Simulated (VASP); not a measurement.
# BiW (Fm-3m) in VASP: a series of runs, part 2 of 2

VASP 6.6.1. The steps go on from the part before.

**3. Relaxation of cell and atoms, PBE**

Contents of INCAR:

```
ALGO     = Fast           # electronic algorithm
EDIFF    = 1E-6           # SCF threshold, eV
EDIFFG   = -0.005         # ionic threshold
ENCUT    = 600            # plane-wave cutoff, eV
GGA      = PE             # functional
IBRION   = 2              # ionic algorithm
ISIF     = 3              # what is computed and relaxed
ISMEAR   = 0              # smearing method
LASPH    = True           # aspherical terms in the spheres
LCHARG   = False          # write CHGCAR
LREAL    = False          # projectors in reciprocal space
LWAVE    = False          # write WAVECAR
NELM     = 100            # most SCF steps
NSW      = 100            # ionic steps
PREC     = Accurate       # precision mode
SIGMA    = 0.1            # smearing width, eV
```

Contents of KPOINTS:

```
k-points
0
Gamma
  12 12 12
```

Contents of POSCAR:

```
BiW
1.0
    0.0000000000      2.8599987699      2.8599987699
    2.8599987699      0.0000000000      2.8599987699
    2.8599987699      2.8599987699      0.0000000000
Bi W
1 1
Direct
    0.5000000000      0.5000000000      0.5000000000
    0.0000000000      0.0000000000      0.0000000000
```

Potentials or basis: VASP PAW PBE potentials, release 64 (Bi_d, W_sv).

The run is started by

```
$ cat potpaw_PBE.64/Bi_d/POTCAR potpaw_PBE.64/W_sv/POTCAR > POTCAR
$ mpirun -np 1 vasp_std > vasp.out
```

OUTCAR:

```text
EDIFF = 1E-6
   EDIFFG = -0.005
   ENCUT = 600
   GGA = PE
   IBRION = 2
   ISIF = 3
   ISMEAR = 0
   LASPH = True
   LREAL = False
   NELM = 100
   NSW = 100
   PREC = Accurate

 ion  position               nearest neighbor table
   1  0.500  0.500  0.500-   2 2.86   2 2.86   2 2.86   2 2.86   2 2.86   2 2.86
   2  0.000  0.000  0.000-   1 2.86   1 2.86   1 2.86   1 2.86   1 2.86   1 2.86

  LATTYP: Found a face centered cubic cell.
 ALAT       =     5.7199975398

  Lattice vectors:

 A1 = (   0.0000000000,   2.8599987699,   2.8599987699)
 A2 = (   2.8599987699,   0.0000000000,   2.8599987699)
 A3 = (   2.8599987699,   2.8599987699,   0.0000000000)

Analysis of symmetry for initial positions (statically):
=====================================================================
 Subroutine PRICEL returns:
 Original cell was already a primitive cell.

 Routine SETGRP: Setting up the symmetry group for a
 face centered cubic supercell.

 Subroutine GETGRP returns: Found 48 space group operations
 (whereof 48 operations were pure point group operations)
 out of a pool of 48 trial point group operations.

The static configuration has the point symmetry O_h .

Analysis of symmetry for dynamics (positions and initial velocities):
=====================================================================
 Subroutine PRICEL returns:
 Original cell was already a primitive cell.

 Routine SETGRP: Setting up the symmetry group for a
 face centered cubic supercell.

 Subroutine GETGRP returns: Found 48 space group operations
 (whereof 48 operations were pure point group operations)
 out of a pool of 48 trial point group operations.

The dynamic configuration has the point symmetry O_h .

 Subroutine INISYM returns: Found 48 space group operations
 (whereof 48 operations are pure point group operations),
 and found     1 'primitive' translations

----------------------------------------------------------------------------------------
[... 125 lines left out ...]
 non-spin polarized calculation
 RMM-DIIS sequential band-by-band and
 Gauss-broadening in eV      SIGMA  =   0.10
  energy-cutoff  :      600.00
  volume of cell :       46.79
 maximum number of plane-waves:      1588
   NGX = 17   NGY = 17   NGZ = 17

--------------------------------------- Ionic step        1  -------------------------------------------

 number of electron      29.0000003 magnetization

 Free energy of the ion-electron system (eV)
  ---------------------------------------------------
  ext. energy  EPLUGINS =         0.00000000
  ---------------------------------------------------
  free energy    TOTEN  =       -13.12065137 eV

  energy without entropy =      -13.09450088  energy(sigma->0) =      -13.10757612

------------------------ aborting loop because EDIFF is reached ----------------------------------------

  FORCE on cell =-STRESS in cart. coord.  units (eV):
  Direction    XX          YY          ZZ          XY          YZ          ZX
  --------------------------------------------------------------------------------------
  -------------------------------------------------------------------------------------
  Total        0.0155853      0.0155853      0.0155853      0.0000000     -0.0000000      0.0000000
  in kB        0.5337002      0.5337002      0.5337002      0.0000000     -0.0000000      0.0000000
  external PRESSURE =       0.5337002 kB  Pullay stress =       0.0000000 kB
[... 59 lines left out ...]
--------------------------------------- Ionic step        3  -------------------------------------------

 number of electron      29.0000003 magnetization

 Free energy of the ion-electron system (eV)
  ---------------------------------------------------
  ext. energy  EPLUGINS =         0.00000000
  ---------------------------------------------------
  free energy    TOTEN  =       -13.12065308 eV

  energy without entropy =      -13.09447152  energy(sigma->0) =      -13.10756230

 E-fermi :   9.2277     XC(G=0): -11.4975

 val. band max:        9.2264412622   @ k =   0.5000   0.0833   0.0000
 cond. band min:       9.2317794514   @ k =  -0.3333   0.3333   0.1667
 fundamental gap:      0.0053381892
 Fermi energy:         9.2276832054

 k-point     1 :       0.0000    0.0000    0.0000
  band No.  band energies     occupation
      1     -65.0437      2.00000
      2     -29.2735      2.00000
      3     -29.2735      2.00000
      4     -29.2735      2.00000
      5     -13.7905      2.00000
      6     -13.7905      2.00000
[... 481 lines left out ...]
      5     -13.7591      2.00000
      6     -13.7422      2.00000
[... 10 lines left out ...]
     17      12.0652      0.00000
     18      13.6434      0.00000

 [... further k-points ...]

------------------------ aborting loop because EDIFF is reached ----------------------------------------

  FORCE on cell =-STRESS in cart. coord.  units (eV):
  Direction    XX          YY          ZZ          XY          YZ          ZX
  --------------------------------------------------------------------------------------
  -------------------------------------------------------------------------------------
  Total       -0.0050079     -0.0050079     -0.0050079     -0.0000000      0.0000000     -0.0000000
  in kB       -0.1714084     -0.1714084     -0.1714084     -0.0000000      0.0000000     -0.0000000
  external PRESSURE =      -0.1714084 kB  Pullay stress =       0.0000000 kB
[... 17 lines left out ...]
  FREE ENERGIE OF THE ION-ELECTRON SYSTEM (eV)
  ---------------------------------------------------
  free  energy   TOTEN  =       -13.1206530811 eV

  energy  without entropy=      -13.0944715237  energy(sigma->0) =      -13.10756230

 reached required accuracy - stopping structural energy minimisation
```

OSZICAR:

```text
N       E                     dE             d eps       ncg     rms          rms(c)
DAV:   1     0.281895484753E+03    0.28190E+03   -0.16980E+04  2592   0.212E+03
DAV:   2     0.348023301778E+01   -0.27842E+03   -0.27479E+03  2632   0.517E+02
DAV:   3    -0.130890139881E+02   -0.16569E+02   -0.15979E+02  3352   0.127E+02
[... 23 lines left out ...]
DAV:   1    -0.131208070550E+02   -0.16254E-03   -0.38664E-03  3002   0.936E-01    0.922E-02
RMM:   2    -0.131206662969E+02    0.14076E-03   -0.31276E-04  2626   0.206E-01    0.240E-02
RMM:   3    -0.131206511313E+02    0.15166E-04   -0.88306E-05  2925   0.109E-01    0.132E-02
RMM:   4    -0.131206521315E+02   -0.10003E-05   -0.14646E-05  2796   0.406E-02    0.424E-03
RMM:   5    -0.131206530811E+02   -0.94958E-06   -0.45646E-06  2029   0.204E-02
   3 F= -.13120653E+02 E0= -.13107562E+02  d E =-.171411E-05
```

Run time: 74 s. Hardware: 1 thread of AMD EPYC 9R45 (Zen 5), shared host; peak memory 0.22 GiB.

Results:

```yaml
Free_energy: -13.1207 eV
Relaxed_volume: 23.40 Å³/atom
Relaxed_cell: a = 4.045 Å, b = 4.045 Å, c = 4.045 Å, α = 60.00°, β = 60.00°, γ = 60.00°
Space_group_after_relaxing_to_0.05_Å: Fm-3m (No. 225)
Energy_gained_by_relaxing: 0.0 meV/atom
Ionic_steps: 3
Pressure_after_relaxing: 0.0 GPa
Band_gap_on_the_k_mesh: none (metal or under the smearing width)
```

Final structure:
```
CELL_PARAMETERS angstrom
0.00000 2.86045 2.86045
2.86045 0.00000 2.86045
2.86045 2.86045 0.00000
ATOMIC_POSITIONS crystal
Bi 0.50000 0.50000 0.50000
W 0.00000 0.00000 0.00000
```

Caveat: spin-orbit coupling is left out, which moves the levels of the heavy elements.

**4. Single point, PBE**

This run uses another cell than the first one, of 17.80 Å³/atom, 0.761 times its volume.

Contents of INCAR:

```
PREC     = Accurate       # precision mode
ENCUT    = 520            # plane-wave cutoff, eV
EDIFF    = 1E-6           # SCF threshold, eV
ISMEAR   = 0              # smearing method
SIGMA    = 0.1            # smearing width, eV
LREAL    = False          # projectors in reciprocal space
LASPH    = True           # aspherical terms in the spheres
NELM     = 100            # most SCF steps
ALGO     = Fast           # electronic algorithm
ISIF     = 2              # what is computed and relaxed
LWAVE    = False          # write WAVECAR
LCHARG   = False          # write CHGCAR
GGA      = PE             # functional
NBANDS   = 22             # bands
```

Contents of KPOINTS:

```
regular mesh
0
Gamma
  6 6 6
```

Contents of POSCAR:

```
BiW
1.0
    0.0000000000      2.6109399142      2.6109399142
    2.6109399142      0.0000000000      2.6109399142
    2.6109399142      2.6109399142      0.0000000000
Bi W
1 1
Direct
    0.5000000000      0.5000000000      0.5000000000
    0.0000000000      0.0000000000      0.0000000000
```

The run is started by

```
$ cat potpaw_PBE.64/Bi_d/POTCAR potpaw_PBE.64/W_sv/POTCAR > POTCAR
$ mpirun -np 1 vasp_std > vasp.out
```

Wall time 9.5 s (1 thread of AMD EPYC 9R45 (Zen 5), shared host); peak memory 0.13 GiB.

Results (log left out):

| Quantity | Value |
| --- | --- |
| Free energy | -11.5538 eV |
| Pressure | 57.4 GPa |
| Band gap on the k mesh | none (metal or under the smearing width) |

Levels at points of the mesh, in eV from the Fermi level:
| k point | band 13 | band 14 | band 15 | band 16 | band 17 | band 18 |
| --- | --- | --- | --- | --- | --- | --- |
| (0.00, 0.00, 0.00) | -1.75 | -0.55 | -0.55 | 1.85 | 1.85 | 1.85 |
| (0.50, 0.00, 0.00) | -4.66 | -0.19 | -0.19 | 0.33 | 3.86 | 7.38 |
| (0.50, 0.50, 0.00) | -1.63 | -1.63 | 0.34 | 0.77 | 0.77 | 1.40 |

Caveat: the pressure on the cell as given is tens of GPa; spin-orbit coupling is left out, which moves the levels of the heavy elements.

**5. Summary**

| task | cell | k mesh | cutoff (eV) | gap on the mesh (eV) | pressure (GPa) |
| --- | --- | --- | --- | --- | --- |
| single point | Fm-3m, 23.38 Å³/atom | 12 × 12 × 12 | 520 | none | 0.1 |
| relaxation of cell and atoms | relaxed | 12 × 12 × 12 | 600 | none | 0.0 |
| single point | Fm-3m, 17.8 Å³/atom | 6 × 6 × 6 | 520 | none | 57.4 |

Alike in all rows: level PBE; potentials or basis VASP PAW PBE potentials, release 64 (Bi_d, W_sv); no spin polarisation; smearing gaussian 0.1 eV.

Caveats: spin-orbit coupling is left out, which moves the levels of the heavy elements; the pressure on the cell as given is tens of GPa (some runs).

Absolute energies hang on the potentials; compare differences alone.
